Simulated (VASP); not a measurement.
# Lattice of ScAgTe4Pb2 across functionals

How much does the cell of ScAgTe4Pb2 depend on the functional? The levels: PBE, LDA, PBEsol, r2SCAN and PBE + D3(BJ). The cell is invented: it takes the structure of a Materials Project entry for AgSbPb2S4 (space group 139 there), with some of its atoms replaced by other elements, volume scaled by an estimate. It may not be a known or stable phase.

Program: VASP 6.6.1. Level of theory: PBE; plane waves and PAW (Pb_d, Te, Ag, Sc_sv), in the first sound run; inputs show where later runs differ. Results are calculated unless marked as measured.

### 1. The starting structure

Before any relaxation, the start is as follows. Symmetry: I4/mmm, No. 139, tetragonal system. Conventional cell: a = 5.983 Å, b = 5.983 Å, c = 12.573 Å, α = 90.00°, β = 90.00°, γ = 90.00°. Nearest to Pb lie 6 Te at 3.01 to 3.14 Å. Nearest to Te lie 2 Ag at 2.99 Å and 2 Sc at 2.99 Å and 2 Pb at 3.14 Å. Nearest to Te lie 1 Sc at 2.82 Å and 4 Pb at 3.01 Å and 1 Ag at 3.46 Å. Nearest to Ag lie 6 Te at 2.99 to 3.46 Å. Nearest to Sc lie 6 Te at 2.82 to 2.99 Å. It derives from AgSbPb2S4. It takes the structure of a Materials Project entry for AgSbPb2S4 (space group 139 there), with some of its atoms replaced by other elements, volume scaled by an estimate. Farther neighbours and most contacts between anions are not listed.

### 2. Rough relaxation of the start cell

The start is only an estimate, so a cheap relaxation brings it near a minimum before any careful run. PBE, the usual starting point, adds the gradient of the density.

Input file INCAR:

```
SYSTEM = ScAgTe4Pb2
PREC = Normal
ENCUT = 400
EDIFF = 1E-05
NELM = 60
ISMEAR = -1
SIGMA = 0.05
LREAL = .FALSE.
ALGO = Fast
GGA = PE
NBANDS = 45
LORBIT = 11
LWAVE = .FALSE.
LCHARG = .FALSE.
KPAR = 4
IBRION = 2
NSW = 40
ISIF = 3
EDIFFG = -0.04
```

Input file POSCAR:

```
ScAgTe4Pb2
1.0
   -2.9912940000      2.9912940000      6.2866690000
    2.9912940000     -2.9912940000      6.2866690000
    2.9912940000      2.9912940000     -6.2866690000
Pb Te Ag Sc
2 4 1 1
Direct
    0.2500000000      0.7500000000      0.5000000000
    0.7500000000      0.2500000000      0.5000000000
    0.0000000000      0.5000000000      0.5000000000
    0.2754730000      0.2754730000      0.0000000000
    0.5000000000      0.0000000000      0.5000000000
    0.7245270000      0.7245270000      0.0000000000
    0.0000000000      0.0000000000      0.0000000000
    0.5000000000      0.5000000000      0.0000000000
```

Input file KPOINTS:

```
Automatic mesh
0
Gamma
4 4 4
0 0 0
```

The projector-augmented-wave data sets are Pb_d, Te, Ag and Sc_sv (PBE family, release 64).

The run is started by

```console
$ mpirun -np 4 vasp_std
```

The log of the run:

```text
[banner, memory and clock lines left out]
running    4 mpi-ranks, on    1 nodes
 distrk:  each k-point on    1 cores,    4 groups
 distr:  one band on    1 cores,    1 groups

 POSCAR found type information on POSCAR PbTeAgSc
 POSCAR found :  4 types and       8 ions
 LDA part: xc-table for (Slater+PW92), standard interpolation
 POSCAR, INCAR and KPOINTS ok, starting setup
 FFT: planning ... GRIDC
 FFT: planning ... GRID_SOFT
 FFT: planning ... GRID
 WAVECAR not read
 entering main loop
       N       E                     dE             d eps       ncg     rms          rms(c)
DAV:   1     0.749983804549E+03    0.74998E+03   -0.27779E+04  1202   0.131E+03
DAV:   2     0.607864616165E+02   -0.68920E+03   -0.67730E+03  1170   0.423E+02
DAV:   3    -0.288704597215E+02   -0.89657E+02   -0.86968E+02  1652   0.171E+02
DAV:   4    -0.337862226263E+02   -0.49158E+01   -0.48687E+01  1676   0.423E+01
DAV:   5    -0.339652088921E+02   -0.17899E+00   -0.17854E+00  1948   0.914E+00    0.111E+01
RMM:   6    -0.319882999843E+02    0.19769E+01   -0.62292E+00  1348   0.124E+01    0.585E+00
RMM:   7    -0.320698929831E+02   -0.81593E-01   -0.22749E+00  1454   0.482E+00    0.311E+00
RMM:   8    -0.320344411692E+02    0.35452E-01   -0.42726E-01  1393   0.452E+00    0.247E+00
RMM:   9    -0.320128913401E+02    0.21550E-01   -0.10146E-01  1512   0.197E+00    0.689E-01
RMM:  10    -0.320051878687E+02    0.77035E-02   -0.77035E-02  1567   0.130E+00    0.233E-01
RMM:  11    -0.320060702884E+02   -0.88242E-03   -0.19277E-02  1613   0.661E-01    0.130E-01
RMM:  12    -0.320064259551E+02   -0.35567E-03   -0.85486E-03  1630   0.356E-01    0.726E-02
RMM:  13    -0.320067286957E+02   -0.30274E-03   -0.40188E-03  1475   0.219E-01    0.201E-02
RMM:  14    -0.320069914202E+02   -0.26272E-03   -0.28252E-03  1423   0.141E-01    0.208E-02
RMM:  15    -0.320071411755E+02   -0.14976E-03   -0.15860E-03  1149   0.981E-02    0.315E-02
RMM:  16    -0.320072497179E+02   -0.10854E-03   -0.11647E-03  1003   0.711E-02    0.283E-02
RMM:  17    -0.320073028840E+02   -0.53166E-04   -0.64333E-04   939   0.551E-02    0.257E-02
RMM:  18    -0.320073438254E+02   -0.40941E-04   -0.49969E-04   897   0.427E-02    0.224E-02
RMM:  19    -0.320073672915E+02   -0.23466E-04   -0.28288E-04   850   0.338E-02    0.217E-02
RMM:  20    -0.320074004963E+02   -0.33205E-04   -0.27022E-04   813   0.269E-02    0.286E-02
RMM:  21    -0.320073988556E+02    0.16407E-05   -0.11481E-04   785   0.243E-02    0.217E-02
RMM:  22    -0.320074039337E+02   -0.50781E-05   -0.11117E-04   770   0.182E-02    0.166E-02
RMM:  23    -0.320074047367E+02   -0.80297E-06   -0.53084E-05   735   0.188E-02
   1 F= -.32007405E+02 E0= -.32004506E+02  d E =-.320074E+02
 curvature:   0.00 expect dE= 0.000E+00 dE for cont linesearch  0.000E+00
 trial: gam= 0.00000 g(F)=  0.567E-02 g(S)=  0.181E+01 ort = 0.000E+00 (trialstep = 0.100E+01)
 search vector abs. value=  0.182E+01
 bond charge predicted
       N       E                     dE             d eps       ncg     rms          rms(c)
DAV:   1    -0.520401210247E+02   -0.20033E+02   -0.59526E+02  1375   0.265E+02    0.413E+01
RMM:   2    -0.570851340868E+02   -0.50450E+01   -0.93505E+01  1356   0.715E+01    0.171E+01
RMM:   3    -0.420970129990E+02    0.14988E+02   -0.14275E+01  1316   0.307E+01    0.121E+01
RMM:   4    -0.325113396731E+02    0.95857E+01   -0.18978E+01  1329   0.257E+01    0.446E+00
RMM:   5    -0.325982006696E+02   -0.86861E-01   -0.35412E+00  1515   0.103E+01    0.376E+00
RMM:   6    -0.331807001698E+02   -0.58250E+00   -0.16991E+00  1460   0.741E+00    0.359E+00
RMM:   7    -0.326029270039E+02    0.57777E+00   -0.27851E-01  1369   0.432E+00    0.183E+00
RMM:   8    -0.324768730508E+02    0.12605E+00   -0.51768E-01  1459   0.318E+00    0.612E-01
RMM:   9    -0.324718884130E+02    0.49846E-02   -0.44359E-02  1617   0.130E+00    0.206E-01
RMM:  10    -0.324739106506E+02   -0.20222E-02   -0.19850E-02  1740   0.520E-01    0.141E-01
RMM:  11    -0.324742606866E+02   -0.35004E-03   -0.38970E-03  1577   0.327E-01    0.118E-01
RMM:  12    -0.324738982986E+02    0.36239E-03   -0.19173E-03  1386   0.226E-01    0.402E-02
RMM:  13    -0.324739673797E+02   -0.69081E-04   -0.88229E-04  1427   0.115E-01    0.327E-02
RMM:  14    -0.324739777661E+02   -0.10386E-04   -0.23344E-04  1132   0.653E-02    0.270E-02
RMM:  15    -0.324740027947E+02   -0.25029E-04   -0.13130E-04   964   0.499E-02    0.261E-02
RMM:  16    -0.324739850749E+02    0.17720E-04   -0.12250E-04  1011   0.399E-02    0.487E-03
RMM:  17    -0.324739893741E+02   -0.42992E-05   -0.51118E-05   811   0.307E-02
   2 F= -.32473989E+02 E0= -.32473248E+02  d E =-.466585E+00
 trial-energy change:   -0.466585  1 .order   -0.577152   -1.815467    0.661162
 step:   0.6742(harm=  0.7330)  dis= 0.00788  next Energy=   -32.585516 (dE=-0.578E+00)
 bond charge predicted
       N       E                     dE             d eps       ncg     rms          rms(c)
DAV:   1    -0.345317486214E+02   -0.20578E+01   -0.54549E+01  1370   0.683E+01    0.841E+00
RMM:   2    -0.327884571203E+02    0.17433E+01   -0.46437E+00  1230   0.184E+01    0.285E+00
RMM:   3    -0.325772193237E+02    0.21124E+00   -0.16129E+00  1310   0.848E+00    0.157E+00
RMM:   4    -0.325760954657E+02    0.11239E-02   -0.29938E-01  1462   0.330E+00    0.898E-01
RMM:   5    -0.325771083405E+02   -0.10129E-02   -0.84557E-02  1534   0.165E+00    0.358E-01
RMM:   6    -0.325778373152E+02   -0.72897E-03   -0.27512E-02  1510   0.107E+00    0.344E-01
RMM:   7    -0.325781085034E+02   -0.27119E-03   -0.71633E-03  1573   0.569E-01    0.178E-01
RMM:   8    -0.325780369583E+02    0.71545E-04   -0.47199E-03  1549   0.343E-01    0.720E-02
RMM:   9    -0.325780958960E+02   -0.58938E-04   -0.10256E-03  1528   0.180E-01    0.552E-02
RMM:  10    -0.325780995756E+02   -0.36796E-05   -0.72587E-04  1158   0.119E-01    0.269E-02
RMM:  11    -0.325781181097E+02   -0.18534E-04   -0.23081E-04  1162   0.782E-02    0.323E-02
RMM:  12    -0.325781160825E+02    0.20271E-05   -0.18720E-04  1023   0.548E-02    0.121E-02
RMM:  13    -0.325781206852E+02   -0.46027E-05   -0.65845E-05   857   0.386E-02
   3 F= -.32578121E+02 E0= -.32576934E+02  d E =-.570716E+00
 curvature:  -0.35 expect dE=-0.296E-03 dE for cont linesearch -0.897E-05
 trial: gam=-0.00330 g(F)=  0.144E-08 g(S)=  0.849E-03 ort = 0.683E-02 (trialstep = 0.935E+00)
 search vector abs. value=  0.824E-03
 reached required accuracy - stopping structural energy minimisation
```

Wall time 2.9 min (4 MPI ranks of AMD EPYC 7R43, shared host); peak memory 1.1 GiB; 10 min of CPU time.

Lines that name or quote the potential files are left out of all logs, and their timing lines are given in words.

From OUTCAR (step 2):

```text
ion  position               nearest neighbor table
   1  0.250  0.750  0.500-   4 3.01   6 3.01   4 3.01   6 3.01   5 3.14   3 3.14
   2  0.750  0.250  0.500-   4 3.01   6 3.01   4 3.01   6 3.01   5 3.14   3 3.14
   3  0.000  0.500  0.500-   7 2.99   8 2.99   7 2.99   8 2.99   1 3.14   2 3.14
   4  0.275  0.275  0.000-   8 2.82   2 3.01   1 3.01   1 3.01   2 3.01   7 3.46
   5  0.500  0.000  0.500-   7 2.99   8 2.99   8 2.99   7 2.99   1 3.14   2 3.14
   6  0.725  0.725  0.000-   8 2.82   2 3.01   1 3.01   1 3.01   2 3.01   7 3.46
   7  0.000  0.000  0.000-   3 2.99   5 2.99   3 2.99   5 2.99   4 3.46   6 3.46
   8  0.500  0.500  0.000-   4 2.82   6 2.82   5 2.99   3 2.99   5 2.99   3 2.99

  LATTYP: Found a body centered tetragonal cell.
 ALAT       =     5.9825880000
 C/A-ratio  =     2.1016553371

 Subroutine GETGRP returns: Found 16 space group operations
 (whereof 16 operations were pure point group operations)

The static configuration has the point symmetry D_4h.

 Found     13 irreducible k-points:

   k-points           NKPTS =     13   k-points in BZ     NKDIM =     13   number of bands    NBANDS=     45

   dimension x,y,z NGX =    40 NGY =   40 NGZ =   40
   dimension x,y,z NGXF=    80 NGYF=   80 NGZF=   80

   ENCUT  =  400.0 eV  29.40 Ry    5.42 a.u.  12.36 12.36 12.36*2*pi/ulx,y,z

   NELECT =      74.0000    total number of electrons

 k-points in reciprocal lattice and weights: Automatic mesh
   0.00000000  0.00000000  0.00000000       0.016
   0.25000000 -0.00000000  0.00000000       0.125
   0.50000000 -0.00000000  0.00000000       0.062
   0.25000000  0.25000000  0.00000000       0.125
   0.50000000  0.25000000  0.00000000       0.250
  -0.25000000  0.25000000  0.00000000       0.062
   0.50000000  0.50000000  0.00000000       0.031
   0.25000000  0.25000000  0.25000000       0.031
  -0.25000000  0.25000000  0.25000000       0.062
   0.50000000  0.50000000  0.25000000       0.062
  -0.25000000  0.50000000  0.25000000       0.125
  -0.25000000 -0.25000000  0.25000000       0.031
   0.50000000  0.50000000  0.50000000       0.016

 average (electrostatic) potential at core
       1 -92.0611       2 -92.0611       3 -88.6169       4 -88.6141       5 -88.6169
       6 -88.6141       7 -72.7790       8 -46.9994

 E-fermi :   5.8000

 k-point     1 :       0.0000    0.0000    0.0000
  band No.  band energies     occupation
    ...
     33       2.9615      2.00000
     34       4.5154      2.00000
     35       4.5154      2.00000
     36       4.5323      2.00000
     37       4.9630      2.00000
     38       5.9259      0.14916
     39       6.0936      0.00561
     40       6.3138      0.00007
     41       6.3138      0.00007
     42       6.4178      0.00001
    ...

 k-point     2 :       0.2500   -0.0000    0.0000
  band No.  band energies     occupation
    ...
     33       3.5975      2.00000
     34       4.0012      2.00000
     35       4.1818      2.00000
     36       4.3771      2.00000
     37       4.5787      2.00000
     38       6.3005      0.00009
     39       6.4065      0.00001
     40       6.5204      0.00000
     41       6.5480      0.00000
     42       6.8463      0.00000
    ...

 k-point     3 :       0.5000   -0.0000    0.0000
  band No.  band energies     occupation
    ...
     33       3.4385      2.00000
     34       3.6681      2.00000
     35       4.3377      2.00000
     36       4.4021      2.00000
     37       4.9771      2.00000
     38       6.2862      0.00012
     39       6.5859      0.00000
     40       6.6740      0.00000
     41       6.7810      0.00000
     42       7.2553      0.00000
    ...

  Total        0.1409698      0.1409698     -0.3178958      0.0000000      0.0000000      0.0000000
  in kB        0.8935209      0.8935209     -2.0149460      0.0000000      0.0000000      0.0000000
  external PRESSURE =      -0.0759681 kB  Pullay stress =       0.0000000 kB

  energy-cutoff  :      400.00
  volume of cell :      252.77
      direct lattice vectors                 reciprocal lattice vectors
    -3.129365298  3.129365298  6.452966336     0.000000000  0.159776809  0.077483745
     3.129365298 -3.129365298  6.452966336     0.159776809  0.000000000  0.077483745
     3.129365298  3.129365298 -6.452966336     0.159776809  0.159776809  0.000000000

 POSITION                                       TOTAL-FORCE (eV/Angst)
 -----------------------------------------------------------------------------------
      3.12937      0.00000      3.22648        -0.000000      0.000000     -0.000000
      0.00000      3.12937      3.22648        -0.000000      0.000000     -0.000000
      3.12937      0.00000      0.00000        -0.000000      0.000000     -0.000000
      0.00000      0.00000      3.54700        -0.000000     -0.000000     -0.000122
      0.00000      3.12937      0.00000        -0.000000      0.000000     -0.000000
      0.00000      0.00000      9.35893         0.000000      0.000000      0.000122
      0.00000      0.00000      0.00000        -0.000000      0.000000     -0.000000
      0.00000      0.00000      6.45297        -0.000000      0.000000     -0.000000
 -----------------------------------------------------------------------------------
    total drift:                               -0.000000     -0.000000      0.000000

  FREE ENERGIE OF THE ION-ELECTRON SYSTEM (eV)
  ---------------------------------------------------
  free  energy   TOTEN  =       -32.5781206852 eV

  energy  without entropy=      -32.5757478597  energy(sigma->0) =      -32.57693427

 reached required accuracy - stopping structural energy minimisation

 total charge
# of ion       s       p       d       tot
------------------------------------------
    1        1.458   0.598   9.838  11.894
    2        1.458   0.598   9.838  11.894
    3        1.361   2.006   0.016   3.384
    4        1.367   2.046   0.022   3.435
    5        1.361   2.006   0.016   3.384
    6        1.367   2.046   0.022   3.435
    7        0.269   0.131   9.286   9.687
    8        2.169   6.094   0.907   9.170
--------------------------------------------------
tot         10.812  15.527  29.945  56.284

[... 3 further parts left out ...]
```

The gap is read on the k-mesh alone, so it is an upper bound where the band edges lie off the mesh, and a coarse mesh can show a gap where there is none. This relaxation is a rough one on cheap settings, only to bring the start near its minimum. After so large a change of volume the plane waves of the start cell no longer fit, so the final stress carries a basis-set error. The run keeps the 16 symmetry operations of its start, so it cannot find a distortion of lower symmetry.

Step by step:

```
step  energy less that of the first step (eV)  largest force (eV/Å)  pressure (GPa)  volume (Å³)
   1                                   0.0000                0.2423            6.93       225.01
   2                                  -0.4666                0.1155           -2.19       266.95
   3                                  -0.5707                0.0001           -0.01       252.77
```

```
conventional cell, symmetrised  before   after   change
                         a (Å)   5.983   6.259   +4.6 %
                         b (Å)   5.983   6.259   +4.6 %
                         c (Å)  12.573  12.906   +2.6 %
              volume (Å³/atom)   28.13   31.60  +12.3 %
```

Final coordinates:

```
Pb Te Ag Sc
1.0
    -3.12937    3.12937    6.45297
     3.12937   -3.12937    6.45297
     3.12937    3.12937   -6.45297
Pb Te Ag Sc
2 4 1 1
Direct
  0.25000 0.75000 0.50000
  0.75000 0.25000 0.50000
  0.00000 0.50000 0.50000
  0.27483 0.27483 0.00000
  0.50000 0.00000 0.50000
  0.72517 0.72517 0.00000
  0.00000 0.00000 0.00000
  0.50000 0.50000 0.00000
```

This step gave:

| Property | Result |
| --- | --- |
| electrons | 74 |
| bands | 45 |
| irreducible k-points | 13 |
| symmetry operations | 16 |
| free energy (TOTEN) | -32.58 eV |
| energy at zero smearing | -32.58 eV |
| Fermi energy | 5.8 eV |
| pressure | -0.007597 GPa |
| metallic, judged on the points sampled | no |
| valence top at k | 0.5, 0.5, 0 |
| conduction bottom at k | 0.5, 0.5, 0.5 |
| least direct gap at k | 0.5, 0.5, 0 |
| SCF cycles over all ionic steps | 53 |
| gap on the k-mesh | 0.2391 eV |
| least direct gap on the k-mesh | 0.6913 eV |

It ends with forces under 0.001 eV/Å and a pressure of -0.01 GPa.

(Part 1 of 4 ends here.)

[Lines on the potential files, build, host, timing and source positions are cut from VASP's logs without a mark.]

[Logs are printed without paths, hosts, clocks, repeated set-up lines and the standing remarks that a program may print on its own settings, such as how far it seeks lower states.]

[Hosts, paths, dates, database ids (printed as entryN), source tags and the programs' standing remarks are cut or masked in the printed files.]

[A measured line is paired with the nearest computed mode of its activity, which favours agreement.]

[In band tables of VASP the shares of atoms and orbitals are scaled to a sum of 1 inside the atoms' spheres.]
